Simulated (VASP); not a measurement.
Output of a VASP run:

### OSZICAR
```
       N       E                     dE             d eps       ncg     rms          rms(c)
DAV:   1     0.617517227405E+03    0.61752E+03   -0.26433E+04  2580   0.180E+03
DAV:   2     0.679836096008E+02   -0.54953E+03   -0.53752E+03  2788   0.473E+02
DAV:   3    -0.256772055920E+02   -0.93661E+02   -0.90587E+02  2980   0.155E+02
DAV:   4    -0.318024091042E+02   -0.61252E+01   -0.60846E+01  3212   0.413E+01
DAV:   5    -0.320106403158E+02   -0.20823E+00   -0.20763E+00  3488   0.694E+00    0.136E+01
DAV:   6    -0.311005567290E+02    0.91008E+00   -0.21422E+00  3412   0.197E+01    0.915E+00
DAV:   7    -0.311089314438E+02   -0.83747E-02   -0.15496E+00  2872   0.570E+00    0.142E+00
DAV:   8    -0.310926007439E+02    0.16331E-01   -0.27909E-01  3196   0.507E+00    0.133E+00
DAV:   9    -0.310970972504E+02   -0.44965E-02   -0.30248E-02  2864   0.116E+00    0.346E-01
DAV:  10    -0.310962758267E+02    0.82142E-03   -0.40698E-03  3660   0.483E-01    0.243E-01
DAV:  11    -0.310972743518E+02   -0.99853E-03   -0.36426E-03  2720   0.308E-01    0.102E-01
DAV:  12    -0.310972207225E+02    0.53629E-04   -0.26114E-04  3164   0.166E-01    0.337E-02
DAV:  13    -0.310972745544E+02   -0.53832E-04   -0.18577E-04  2772   0.685E-02    0.377E-02
DAV:  14    -0.310972656253E+02    0.89290E-05   -0.54885E-05  2856   0.535E-02    0.647E-03
DAV:  15    -0.310972672371E+02   -0.16118E-05   -0.98066E-06  2548   0.153E-02    0.637E-03
DAV:  16    -0.310972673537E+02   -0.11658E-06   -0.19894E-06  2116   0.818E-03
   1 F= -.31097267E+02 E0= -.31097267E+02  d E =-.226269E-17
       N       E                     dE             ncg
       N       E                     dE             ncg
```

File OUTCAR:
```
------------------------ aborting loop because EDIFF is reached ----------------------------------------
  FORCE on cell =-STRESS in cart. coord.  units (eV):
  Direction    XX          YY          ZZ          XY          YZ          ZX
  --------------------------------------------------------------------------------------
  Total        1.1088629      1.1088629      1.3953335      0.0000000     -0.0000000      0.0000000
  in kB        9.5526276      9.5526277     12.0205138      0.0000000     -0.0000000      0.0000000
  external PRESSURE =      10.3752563 kB  Pullay stress =       0.0000000 kB
  volume of cell :      185.98
      direct lattice vectors                 reciprocal lattice vectors
     3.638884000  0.000000000  0.000000000     0.274809530  0.158661355  0.000000000
    -1.819442000  3.151366000  0.000000000     0.000000000  0.317322710  0.000000000
     0.000000000  0.000000000 16.218046000     0.000000000  0.000000000  0.061659709
  FREE ENERGIE OF THE ION-ELECTRON SYSTEM (eV)
  ---------------------------------------------------
  free  energy   TOTEN  =       -31.0972673537 eV

  energy  without entropy=      -31.0972673537  energy(sigma->0) =      -31.09726735
```
(Selected blocks of OUTCAR.)

**POSCAR**
```
GaS
1
    3.6388840000     0.0000000000     0.0000000000
   -1.8194420000     3.1513660000     0.0000000000
    0.0000000000     0.0000000000    16.2180460000
Ga S
4 4
Direct
  0.3333330000   0.6666670000   0.3264500000
  0.6666670000   0.3333330000   0.6735500000
  0.6666670000   0.3333330000   0.8264500000
  0.3333330000   0.6666670000   0.1735500000
  0.3333330000   0.6666670000   0.8931500000
  0.6666670000   0.3333330000   0.1068500000
  0.6666670000   0.3333330000   0.3931500000
  0.3333330000   0.6666670000   0.6068500000
```

### Question
Reconstruct the remaining input files.

### Answer
One answer among several that fit: the input of the run itself, revPBE GGA, plane waves, VASP's PBE PAW potentials (set 64).

### INCAR
```
ALGO = Normal
EDIFF = 1E-6
ENCUT = 300
GGA = RE
ISIF = 2
ISMEAR = 0
LASPH = .TRUE.
LCHARG = .FALSE.
LMAXMIX = 4
LREAL = .FALSE.
LWAVE = .FALSE.
NBANDS = 44
NELM = 100
PREC = Accurate
SIGMA = 0.01
SYSTEM = GaS
```

File KPOINTS_OPT:
```
k-points along high-symmetry lines
6
Line-mode
Reciprocal
  0.000000   0.000000   0.000000 ! GAMMA
  0.500000   0.000000   0.000000 ! M

  0.500000   0.000000   0.000000 ! M
  0.333333   0.333333   0.000000 ! K

  0.333333   0.333333   0.000000 ! K
  0.000000   0.000000   0.000000 ! GAMMA

  0.000000   0.000000   0.000000 ! GAMMA
  0.000000   0.000000   0.500000 ! A

  0.000000   0.000000   0.500000 ! A
  0.500000   0.000000   0.500000 ! L

  0.500000   0.000000   0.500000 ! L
  0.333333   0.333333   0.500000 ! H

  0.333333   0.333333   0.500000 ! H
  0.000000   0.000000   0.500000 ! A

  0.500000   0.000000   0.500000 ! L
  0.500000   0.000000   0.000000 ! M

  0.333333   0.333333   0.500000 ! H
  0.333333   0.333333   0.000000 ! K
```

**KPOINTS**
```
Automatic mesh
0
Gamma
10 10 2
0 0 0
```

POTCAR, in this order: Ga_d S (PBE.64 set). Program: vasp_std.

At this cut-off the stress carries a Pulay error, which pulls relaxed volumes low.

The structure comes from a computed database's GaS entry; how it stands against other phases isn't given here. The cell was not relaxed at this level. The run is one of a series of settings (NBANDS = 44 against the base run), some of them coarse on purpose.
